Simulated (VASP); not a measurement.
# A VASP study of FePt (Tetraferroplatinum) (LDA): structure first, properties next, part 3 of 6

Aim: relax FePt (Tetraferroplatinum) with LDA, compute its properties on that cell and hold them against experiment. The start is a cell from a database of measured crystal structures.

VASP 6.6.1, plane waves and PAW; the level of theory is named at each step.

Still holding for the runs below: The k-mesh is coarse for a metal.

So far. Step 5 (Magnetic order: antiferromagnetic, q = (1/2, 1/2, 0)): The energy lies +133.2 meV an atom from the first pattern. The run ends antiferromagnetic with a largest moment of 2.50 μB, and the mesh shows no gap. Step 6 (The orders side by side): The session goes on in the lowest magnetic state found: antiferromagnetic, q = (0, 0, 1/2). The next one lies 5.2 meV an atom higher.

## Step 7: Relaxing cell and atoms (LDA)

This step: LDA, spin-polarised from an antiferromagnetic start; plane waves and PAW (Fe, Pt) (VASP 6.6.1).

The start need not lie at this functional's minimum. ISIF = 3 frees volume, shape and positions, and EDIFFG sets the threshold on forces and stress at which the search stops.

Input file INCAR:

```
SYSTEM = FePt
PREC = Accurate
ENCUT = 400
EDIFF = 1E-06
NELM = 100
ISMEAR = 1
SIGMA = 0.2
LREAL = .FALSE.
ALGO = Normal
GGA = CA
NBANDS = 26
ISPIN = 2
MAGMOM = 2.77 -2.77 0 0
LASPH = .TRUE.
LMAXMIX = 4
LORBIT = 11
LWAVE = .FALSE.
LCHARG = .FALSE.
KPAR = 4
IBRION = 2
NSW = 60
ISIF = 3
EDIFFG = -0.01
```

Input file POSCAR:

```
FePt
1.0
    2.7235000000      0.0000000000      0.0000000000
    0.0000000000      2.7235000000      0.0000000000
    0.0000000000      0.0000000000      7.4400000000
Fe Pt
2 2
Direct
    0.0000000000      0.0000000000      0.0000000000
    0.0000000000      0.0000000000      0.5000000000
    0.5000000000      0.5000000000      0.2500000000
    0.5000000000      0.5000000000      0.7500000000
```

Input file KPOINTS:

```
Automatic mesh
0
Gamma
8 8 3
0 0 0
```

PAW data sets: Fe and Pt (LDA family, release 64).

Started as:

```sh
$ mpirun -np 4 vasp_std
```

What it wrote:

```text
[... set-up lines as in an earlier step ...]
 entering main loop
       N       E                     dE             d eps       ncg     rms          rms(c)
DAV:   1     0.246862291861E+03    0.24686E+03   -0.14097E+04  3200   0.132E+03
DAV:   2    -0.161579090431E+02   -0.26302E+03   -0.24543E+03  3190   0.318E+02
DAV:   3    -0.367586901745E+02   -0.20601E+02   -0.18674E+02  3848   0.102E+02
DAV:   4    -0.373311325344E+02   -0.57244E+00   -0.56797E+00  3610   0.176E+01
DAV:   5    -0.373434856006E+02   -0.12353E-01   -0.12345E-01  3794   0.241E+00    0.228E+01
DAV:   6    -0.395732092597E+02   -0.22297E+01   -0.32726E+01  3994   0.103E+02    0.338E+01
DAV:   7    -0.346026367349E+02    0.49706E+01   -0.44461E+01  4362   0.114E+02    0.137E+01
DAV:   8    -0.341840731172E+02    0.41856E+00   -0.14877E+00  4182   0.147E+01    0.660E+00
DAV:   9    -0.339366084128E+02    0.24746E+00   -0.55547E-01  4686   0.149E+01    0.256E+00
DAV:  10    -0.339323275855E+02    0.42808E-02   -0.59004E-02  4744   0.269E+00    0.130E+00
DAV:  11    -0.339326156227E+02   -0.28804E-03   -0.14530E-02  4540   0.323E+00    0.418E-01
DAV:  12    -0.339335966851E+02   -0.98106E-03   -0.57220E-03  4758   0.949E-01    0.421E-01
DAV:  13    -0.339330760364E+02    0.52065E-03   -0.12019E-03  4402   0.941E-01    0.861E-02
DAV:  14    -0.339330590108E+02    0.17026E-04   -0.21345E-04  4728   0.176E-01    0.378E-02
DAV:  15    -0.339330605026E+02   -0.14918E-05   -0.18659E-05  4558   0.847E-02    0.112E-02
DAV:  16    -0.339330614040E+02   -0.90141E-06   -0.25163E-06  2118   0.206E-02
   1 F= -.33933061E+02 E0= -.33934361E+02  d E =-.339331E+02  mag=     0.0000
 curvature:   0.00 expect dE= 0.000E+00 dE for cont linesearch  0.000E+00
 trial: gam= 0.00000 g(F)=  0.733E-63 g(S)=  0.917E+00 ort = 0.000E+00 (trialstep = 0.100E+01)
 search vector abs. value=  0.917E+00
 bond charge predicted
       N       E                     dE             d eps       ncg     rms          rms(c)
DAV:   1    -0.441999789336E+02   -0.10267E+02   -0.22384E+02  3278   0.155E+02    0.351E+01
DAV:   2    -0.340092039677E+02    0.10191E+02   -0.29077E+01  3334   0.475E+01    0.117E+01
DAV:   3    -0.342402502432E+02   -0.23105E+00   -0.51258E+00  3982   0.436E+01    0.868E+00
DAV:   4    -0.338324736647E+02    0.40778E+00   -0.59871E+00  4280   0.479E+01    0.720E+00
DAV:   5    -0.335710277542E+02    0.26145E+00   -0.33065E-01  4420   0.115E+01    0.293E+00
DAV:   6    -0.335207519852E+02    0.50276E-01   -0.10175E-01  4652   0.517E+00    0.767E-01
DAV:   7    -0.335224210273E+02   -0.16690E-02   -0.11545E-02  4482   0.110E+00    0.200E-01
DAV:   8    -0.335230320953E+02   -0.61107E-03   -0.85255E-04  3886   0.317E-01    0.128E-01
DAV:   9    -0.335231356776E+02   -0.10358E-03   -0.83305E-05  4346   0.824E-02    0.801E-02
DAV:  10    -0.335231349429E+02    0.73472E-06   -0.10952E-04  4614   0.231E-01    0.275E-02
DAV:  11    -0.335231367485E+02   -0.18056E-05   -0.15037E-05  4700   0.402E-02    0.115E-02
DAV:  12    -0.335231360749E+02    0.67368E-06   -0.15369E-06  1684   0.161E-02
   2 F= -.33523136E+02 E0= -.33526341E+02  d E =0.409925E+00  mag=    -0.0000
[...]
3 F= -.34112987E+02 E0= -.34111918E+02  d E =-.179926E+00  mag=     0.0000
[...]
4 F= -.34113155E+02 E0= -.34112033E+02  d E =-.180093E+00  mag=     0.0000
[...]
5 F= -.34113115E+02 E0= -.34111953E+02  d E =-.180053E+00  mag=     0.0000
[...]
6 F= -.34115755E+02 E0= -.34115005E+02  d E =-.264034E-02  mag=     0.0000
[...]
7 F= -.34116227E+02 E0= -.34115805E+02  d E =-.311273E-02  mag=    -0.0000
[...]
8 F= -.34115954E+02 E0= -.34115727E+02  d E =0.273134E-03  mag=    -0.0000
 trial-energy change:    0.000273  1 .order    0.000260   -0.000537    0.001056
 step:   0.3254(harm=  0.3366)  dis= 0.00000  next Energy=   -34.116315 (dE=-0.871E-04)
 bond charge predicted
       N       E                     dE             d eps       ncg     rms          rms(c)
DAV:   1    -0.341191559738E+02   -0.32024E-02   -0.59520E-02  3264   0.268E+00    0.426E-01
DAV:   2    -0.341163388218E+02    0.28172E-02   -0.82910E-03  3266   0.846E-01    0.207E-01
DAV:   3    -0.341163358350E+02    0.29868E-05   -0.31772E-04  4076   0.257E-01    0.761E-02
DAV:   4    -0.341163258878E+02    0.99472E-05   -0.89639E-05  4172   0.205E-01    0.637E-02
DAV:   5    -0.341163120498E+02    0.13838E-04   -0.26998E-05  4416   0.127E-01    0.339E-02
DAV:   6    -0.341163074686E+02    0.45812E-05   -0.13323E-05  3144   0.283E-02    0.719E-03
DAV:   7    -0.341163074217E+02    0.46950E-07   -0.73289E-07  1668   0.198E-02
   9 F= -.34116307E+02 E0= -.34115947E+02  d E =-.799664E-04  mag=     0.0000
 curvature:  -0.17 expect dE=-0.228E-05 dE for cont linesearch -0.160E-05
 trial: gam= 0.00000 g(F)=  0.812E-60 g(S)=  0.134E-04 ort =-0.716E-04 (trialstep = 0.864E+00)
 search vector abs. value=  0.134E-04
 reached required accuracy - stopping structural energy minimisation
```

Run time: 2.1 min. Hardware: 4 MPI ranks of Intel Xeon Platinum 8375C at 2.90GHz (Ice Lake), shared host; peak memory 0.72 GiB.

OUTCAR, selected parts (step 7):

```text
   NELECT =      36.0000    total number of electrons

 E-fermi :   9.5738

 spin component 1
 k-point     1 :       0.0000    0.0000    0.0000
  band No.  band energies     occupation
    ...
     15       8.2936      1.00000
     16       8.2936      1.00000
     17       8.3075      1.00000
     18       8.6628      1.00000
     19       8.8837      1.00001
     20       9.6886      0.09178
     21      10.6936     -0.00000
     22      10.6936     -0.00000
     23      10.8009     -0.00000
     24      12.2660     -0.00000
    ...

 k-point     2 :       0.1250    0.0000    0.0000
  band No.  band energies     occupation
    ...
     15       8.0828      1.00000
     16       8.2058      1.00000
     17       8.5613      1.00000
     18       8.7010      1.00000
     19       8.9309      1.00003
     20       9.8297     -0.03502
     21       9.8811     -0.02600
     22      10.6741     -0.00000
     23      10.6749     -0.00000
     24      13.9403      0.00000
    ...

  Total       -0.0236094     -0.0236094     -0.0000951      0.0000000      0.0000000      0.0000000
  in kB       -0.7339784     -0.7339784     -0.0029571      0.0000000      0.0000000      0.0000000
  external PRESSURE =      -0.4903046 kB  Pullay stress =       0.0000000 kB

 POSITION                                       TOTAL-FORCE (eV/Angst)
 -----------------------------------------------------------------------------------
      0.00000      0.00000      0.00000         0.000000     -0.000000     -0.000000
     -0.00000      0.00000      3.59161         0.000000     -0.000000     -0.000000
      1.33927      1.33927      1.79581        -0.000000      0.000000      0.000000
      1.33927      1.33927      5.38742        -0.000000      0.000000      0.000000
 -----------------------------------------------------------------------------------
    total drift:                                0.000000      0.000000     -0.000000

  FREE ENERGIE OF THE ION-ELECTRON SYSTEM (eV)
  ---------------------------------------------------
  free  energy   TOTEN  =       -34.1163074217 eV

  energy  without entropy=      -34.1152247090  energy(sigma->0) =      -34.11594652

 reached required accuracy - stopping structural energy minimisation

 magnetization (x)
# of ion       s       p       d       tot
------------------------------------------
    1        0.011   0.004   2.578   2.593
    2       -0.011  -0.004  -2.578  -2.593
    3        0.000   0.000   0.000   0.000
    4        0.000   0.000   0.000   0.000
--------------------------------------------------
tot          0.000   0.000   0.000   0.000

[... 7 parts as in an earlier step ...]

[... 10 further parts left out ...]
```

The magnetic order is the lowest of the few collinear ones that converged above; longer or canted patterns were not tried. The cell is doubled for it, so bands and modes from the zone boundary of the chemical cell fold onto Γ and the labels are those of the larger cell. The run keeps the 16 symmetry operations of its start, so it cannot find a distortion of lower symmetry.

The steps of the relaxation:

| step | energy less that of the first step (eV) | largest force (eV/Å) | pressure (GPa) | volume (Å³) |
| --- | --- | --- | --- | --- |
| 1 | 0.0000 | 0.0000 | -14.54 | 55.19 |
| 2 | 0.4099 | 0.0000 | 36.77 | 45.78 |
| 3 | -0.1799 | 0.0000 | -0.38 | 51.60 |
| 4 | -0.1801 | 0.0000 | -0.01 | 51.51 |
| 5 | -0.1801 | 0.0000 | 0.34 | 51.44 |
| 6 | -0.1827 | 0.0000 | 0.39 | 51.45 |
| 7 | -0.1832 | 0.0000 | 0.38 | 51.46 |
| 8 | -0.1829 | 0.0000 | -0.74 | 51.69 |
| 9 | -0.1832 | 0.0000 | -0.05 | 51.54 |

| cell as run | before | after | change |
| --- | --- | --- | --- |
| a (Å) | 2.724 | 2.679 | -1.7 % |
| b (Å) | 2.724 | 2.679 | -1.7 % |
| c (Å) | 7.440 | 7.183 | -3.5 % |
| volume (Å³/atom) | 13.80 | 12.88 | -6.6 % |

The relaxed structure:

```cif
data_structure
_symmetry_space_group_name_H-M 'P 1'
_symmetry_Int_Tables_number 1
_cell_length_a 2.6785
_cell_length_b 2.6785
_cell_length_c 7.1832
_cell_angle_alpha 90.000
_cell_angle_beta 90.000
_cell_angle_gamma 90.000
_cell_volume 51.54
loop_
_atom_site_label
_atom_site_type_symbol
_atom_site_fract_x
_atom_site_fract_y
_atom_site_fract_z
_atom_site_occupancy
Fe1 Fe 0.00000 0.00000 0.00000 1
Fe2 Fe 0.00000 0.00000 0.50000 1
Pt3 Pt 0.50000 0.50000 0.25000 1
Pt4 Pt 0.50000 0.50000 0.75000 1
```

This step gave:

| Property | Result |
| --- | --- |
| irreducible k-points | 30 |
| free energy (TOTEN) | -34.12 eV |
| energy at zero smearing | -34.12 eV |
| Fermi energy | 9.574 eV |
| pressure | -0.04903 GPa |
| SCF cycles over all ionic steps | 80 |

Spin moment in the PAW sphere by atom:

| atom | spin moment in the PAW sphere (μB) |
| --- | --- |
| Fe1 | 2.59 |
| Fe2 | -2.59 |
| Pt3 | 0.00 |
| Pt4 | 0.00 |

It ends with forces that vanish by symmetry and a pressure of -0.05 GPa.

## Step 8: Second relaxation

The basis stayed that of the start cell while the cell moved. A rerun from the cell reached resets it; the error of the finite cutoff stays.

INCAR is that of step 7.

Input file POSCAR:

```
FePt
1.0
    2.6785302786      0.0000000000      0.0000000000
    0.0000000000      2.6785302786      0.0000000000
    0.0000000000      0.0000000000      7.1832222927
Fe Pt
2 2
Direct
    0.0000000000      0.0000000000      0.0000000000
    0.0000000000      0.0000000000      0.5000000000
    0.5000000000      0.5000000000      0.2500000000
    0.5000000000      0.5000000000      0.7500000000
```

KPOINTS is that of step 7.

Started as:

```sh
$ mpirun -np 4 vasp_std
```

What it wrote:

```text
[... set-up lines as in an earlier step ...]
 entering main loop
       N       E                     dE             d eps       ncg     rms          rms(c)
DAV:   1     0.246811295192E+03    0.24681E+03   -0.14154E+04  3224   0.135E+03
DAV:   2    -0.185577819857E+02   -0.26537E+03   -0.24756E+03  3224   0.321E+02
DAV:   3    -0.368766255389E+02   -0.18319E+02   -0.16939E+02  3708   0.998E+01
DAV:   4    -0.373828439380E+02   -0.50622E+00   -0.50206E+00  3640   0.167E+01
DAV:   5    -0.373944702044E+02   -0.11626E-01   -0.11622E-01  3674   0.240E+00    0.253E+01
DAV:   6    -0.377583735194E+02   -0.36390E+00   -0.25685E+01  3930   0.911E+01    0.252E+01
DAV:   7    -0.354952017244E+02    0.22632E+01   -0.34665E+01  4402   0.113E+02    0.170E+01
DAV:   8    -0.344236025915E+02    0.10716E+01   -0.16744E+00  4496   0.191E+01    0.734E+00
DAV:   9    -0.340957323144E+02    0.32787E+00   -0.89935E-01  4682   0.171E+01    0.256E+00
DAV:  10    -0.341063770307E+02   -0.10645E-01   -0.55512E-02  3888   0.208E+00    0.169E+00
DAV:  11    -0.341112236177E+02   -0.48466E-02   -0.33290E-02  4788   0.407E+00    0.581E-01
DAV:  12    -0.341120377410E+02   -0.81412E-03   -0.13963E-02  4778   0.183E+00    0.642E-01
DAV:  13    -0.341106854124E+02    0.13523E-02   -0.30042E-03  4588   0.144E+00    0.217E-01
DAV:  14    -0.341108422316E+02   -0.15682E-03   -0.10569E-03  4568   0.422E-01    0.415E-02
DAV:  15    -0.341108544652E+02   -0.12234E-04   -0.30755E-05  4182   0.854E-02    0.167E-02
DAV:  16    -0.341108524847E+02    0.19805E-05   -0.42812E-06  2728   0.334E-02    0.116E-02
DAV:  17    -0.341108526285E+02   -0.14377E-06   -0.12996E-06  1758   0.137E-02
   1 F= -.34110853E+02 E0= -.34110495E+02  d E =-.341109E+02  mag=    -0.0000
 curvature:   0.00 expect dE= 0.000E+00 dE for cont linesearch  0.000E+00
 trial: gam= 0.00000 g(F)=  0.226E-61 g(S)=  0.600E-04 ort = 0.000E+00 (trialstep = 0.100E+01)
 search vector abs. value=  0.600E-04
 bond charge predicted
       N       E                     dE             d eps       ncg     rms          rms(c)
DAV:   1    -0.341114982483E+02   -0.64576E-03   -0.14388E-02  3272   0.132E+00    0.210E-01
DAV:   2    -0.341108326589E+02    0.66559E-03   -0.20039E-03  3262   0.437E-01    0.105E-01
DAV:   3    -0.341108304548E+02    0.22041E-05   -0.63444E-05  3538   0.683E-02    0.538E-02
DAV:   4    -0.341108278287E+02    0.26260E-05   -0.17429E-05  4490   0.992E-02    0.223E-02
DAV:   5    -0.341108277035E+02    0.12526E-06   -0.25669E-05  4020   0.122E-01    0.282E-02
DAV:   6    -0.341108238305E+02    0.38730E-05   -0.84498E-06  4036   0.685E-02    0.375E-03
DAV:   7    -0.341108238682E+02   -0.37708E-07   -0.50305E-07  1610   0.109E-02
   2 F= -.34110824E+02 E0= -.34110394E+02  d E =0.287602E-04  mag=    -0.0000
 trial-energy change:    0.000029  1 .order    0.000020   -0.000060    0.000101
 step:   0.3064(harm=  0.3737)  dis= 0.00000  next Energy=   -34.110862 (dE=-0.895E-05)
 bond charge predicted
       N       E                     dE             d eps       ncg     rms          rms(c)
DAV:   1    -0.341111876595E+02   -0.36383E-03   -0.69610E-03  3268   0.923E-01    0.146E-01
DAV:   2    -0.341108662905E+02    0.32137E-03   -0.97499E-04  3258   0.307E-01    0.733E-02
DAV:   3    -0.341108653702E+02    0.92034E-06   -0.32507E-05  3762   0.549E-02    0.395E-02
DAV:   4    -0.341108641623E+02    0.12079E-05   -0.12951E-05  4346   0.870E-02    0.167E-02
DAV:   5    -0.341108635698E+02    0.59249E-06   -0.14541E-05  3788   0.927E-02    0.199E-02
DAV:   6    -0.341108615837E+02    0.19860E-05   -0.34350E-06  2860   0.464E-02    0.248E-03
DAV:   7    -0.341108616523E+02   -0.68549E-07   -0.63396E-07  1604   0.859E-03
   3 F= -.34110862E+02 E0= -.34110481E+02  d E =-.902381E-05  mag=    -0.0000
 curvature:  -0.18 expect dE=-0.403E-06 dE for cont linesearch -0.858E-07
 trial: gam= 0.00000 g(F)=  0.892E-62 g(S)=  0.218E-05 ort =-0.528E-05 (trialstep = 0.861E+00)
 search vector abs. value=  0.218E-05
 reached required accuracy - stopping structural energy minimisation
```

It took 41 s on 4 MPI ranks; peak memory 0.64 GiB.

OUTCAR, selected parts (step 8):

```text
   ENCUT  =  400.0 eV  29.40 Ry    5.42 a.u.   4.37  4.37 11.71*2*pi/ulx,y,z

   NELECT =      36.0000    total number of electrons

 E-fermi :   9.5809

 spin component 1
 k-point     1 :       0.0000    0.0000    0.0000
  band No.  band energies     occupation
    ...
     15       8.3013      1.00000
     16       8.3013      1.00000
     17       8.3130      1.00000
     18       8.6699      1.00000
     19       8.8915      1.00001
     20       9.6950      0.09375
     21      10.7014     -0.00000
     22      10.7014     -0.00000
     23      10.8085     -0.00000
     24      12.2726     -0.00000
    ...

 k-point     2 :       0.1250    0.0000    0.0000
  band No.  band energies     occupation
    ...
     15       8.0901      1.00000
     16       8.2132      1.00000
     17       8.5673      1.00000
     18       8.7088      1.00000
     19       8.9387      1.00003
     20       9.8365     -0.03505
     21       9.8878     -0.02610
     22      10.6818     -0.00000
     23      10.6825     -0.00000
     24      13.9483      0.00000
    ...

  Total        0.0002408      0.0002408      0.0134381      0.0000000     -0.0000000      0.0000000
  in kB        0.0074893      0.0074893      0.4179544      0.0000000     -0.0000000      0.0000000
  external PRESSURE =       0.1443110 kB  Pullay stress =       0.0000000 kB

 POSITION                                       TOTAL-FORCE (eV/Angst)
 -----------------------------------------------------------------------------------
      0.00000      0.00000      0.00000         0.000000      0.000000     -0.000000
      0.00000      0.00000      3.59120         0.000000      0.000000     -0.000000
      1.33904      1.33904      1.79560        -0.000000     -0.000000     -0.000000
      1.33904      1.33904      5.38680        -0.000000     -0.000000      0.000000
 -----------------------------------------------------------------------------------
    total drift:                                0.000000      0.000000      0.000000

  FREE ENERGIE OF THE ION-ELECTRON SYSTEM (eV)
  ---------------------------------------------------
  free  energy   TOTEN  =       -34.1108616523 eV

  energy  without entropy=      -34.1097209775  energy(sigma->0) =      -34.11048143

 magnetization (x)
# of ion       s       p       d       tot
------------------------------------------
    1        0.011   0.004   2.577   2.592
    2       -0.011  -0.004  -2.577  -2.592
    3        0.000   0.000   0.000   0.000
    4        0.000   0.000   0.000   0.000
--------------------------------------------------
tot          0.000   0.000  -0.000  -0.000

[... 4 parts as in an earlier step ...]

[... 13 further parts left out ...]
```

Little changed from the start: no atom moved by 0.005 Å and no cell edge by 0.1 %.

Numbers from this step:

| Quantity | Value |
| --- | --- |
| free energy (TOTEN) | -34.11 eV |
| energy at zero smearing | -34.11 eV |
| Fermi energy | 9.581 eV |
| pressure | 0.01443 GPa |
| SCF cycles over all ionic steps | 31 |

It ends with forces that vanish by symmetry and a pressure of 0.01 GPa. The volume moved by only 0.04 %, so the volume is settled.

[end of part 3 of 6]

[Lines on the potential files, build, host, timing and source positions are cut from VASP's logs without a mark.]

[Logs are printed without paths, hosts, clocks, repeated set-up lines and the standing remarks that a program may print on its own settings, such as how far it seeks lower states.]

[Hosts, paths, dates, database ids (printed as entryN), source tags and the programs' standing remarks are cut or masked in the printed files.]

[A measured line is paired with the nearest computed mode of its activity, which favours agreement.]

[In band tables of VASP the shares of atoms and orbitals are scaled to a sum of 1 inside the atoms' spheres.]
